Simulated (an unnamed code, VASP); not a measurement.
**Two plane-wave programs on ZnHgO2**

The input POSCAR:

```
ZnHgO2
1.0
    1.6648547800      0.9612043554      5.9297019850
   -1.6648547800      0.9612043554      5.9297019850
    0.0000000000     -1.9224087108      5.9297019850
Zn Hg O
1 1 2
Direct
    0.9988710770     -0.0011289230     -0.0011289230
    0.4914754384      0.4914754384      0.4914754384
    0.3678221914      0.3678221914      0.3678221914
    0.8918312932      0.8918312932      0.8918312932
```

INCAR.step1

```
SYSTEM = ZnHgO2
ALGO = Normal ; EDIFF = 1E-4
ENCUT = 520 ; GGA = PE
ISMEAR = -1 ; LASPH = .True.
LCHARG = .False. ; LREAL = .False.
LWAVE = .True. ; NBANDS = 26
NELM = 100 ; PREC = Accurate
SIGMA = 0.02
```

Contents of INCAR.step2:

```
SYSTEM = ZnHgO2
ALGO = Normal ; EDIFF = 1E-6
ENCUT = 520 ; ISIF = 2
ISMEAR = -1 ; ISTART = 1
LASPH = .True. ; LCHARG = .True.
LELF = .True. ; LMIXTAU = .True.
LREAL = .False. ; LVHAR = .True.
LWAVE = .False. ; METAGGA = R2SCAN
NBANDS = 26 ; NELM = 100
PREC = Accurate ; SIGMA = 0.02
```

File KPOINTS:

```
k-points
0
Gamma
  6 6 6
  0 0 0
```

Input for the unnamed code:

```yaml
crystal:
  lattice:
    - [1.66485478, 0.9612043554, 5.929701985]
    - [-1.66485478, 0.9612043554, 5.929701985]
    - [0.0, -1.9224087108, 5.929701985]
  atoms:
    - { symbol: Zn, position: [0.998871077, -0.001128923, -0.001128923] }
    - { symbol: Hg, position: [0.4914754384, 0.4914754384, 0.4914754384] }
    - { symbol: O, position: [0.3678221914, 0.3678221914, 0.3678221914] }
    - { symbol: O, position: [0.8918312932, 0.8918312932, 0.8918312932] }
kpoints:
  mp_grid: { grid: [6, 6, 6] }
hamiltonian:
  xc: r2scan
scf:
  occupations: { method: fermi_dirac, width: 0.02 }
  n_extra_bands: 5
output:
  forces: true
  stress: true
  eigenvalues: true
  write_density: true
  write_potential: true
  elf: true
  volumetric_format: npy
```

The cell was built by a generator and needn't be a form met in nature.

Alike in both runs: task single point; functional r2SCAN; k mesh 6 × 6 × 6; occupations fermi-dirac, width 0.02 eV; no spin polarisation.

|  | VASP | unnamed code |
| --- | --- | --- |
| version | VASP 6.6.1 | unnamed code |
| potentials or method | VASP PAW PBE potentials, release 64 (Zn, Hg, O) | plane waves, PAW |
| plane-wave cutoff (eV) | 520 | 500 |
| valence electrons in the cell | 36 | 44 |

The unnamed code gave:

| Property | Result |
| --- | --- |
| pressure (GPa) | 0.0 |
| largest component of the traceless stress (GPa) | 0.02 |
| rms of the force components (eV/Å) | 0.001 |

Task: What did VASP give for the same quantities?

Result: Pressure (GPa): 1.4; largest component of the traceless stress (GPa): 0.36; rms of the force components (eV/Å): 0.026.

Atom by atom the forces differ by 0.027 eV/Å (rms over components). With one functional, cell and mesh, what is left measures potentials, basis and numerics. The two sets of potentials don't hold the same shells in valence.

Caveats: the k mesh is coarse (spacing up to 0.37 Å⁻¹), so the values aren't converged; the PAW data sets were made with another functional, which shifts forces and pressure a little (VASP). Spin-orbit coupling is left out, which matters for the levels of Hg.

Cost of the runs:

- unnamed code: 3 s of wall time on 4 threads (processor not recorded), started by `dft run input.yaml --threads 4 --pin off --max-ram 3686MiB --backend cpu --events-out ev --progress --plain --runs-dir out`.

Each run was timed once on a host shared with other jobs, which can slow it. A time includes anything else that the run computed. The unnamed code was a development build.
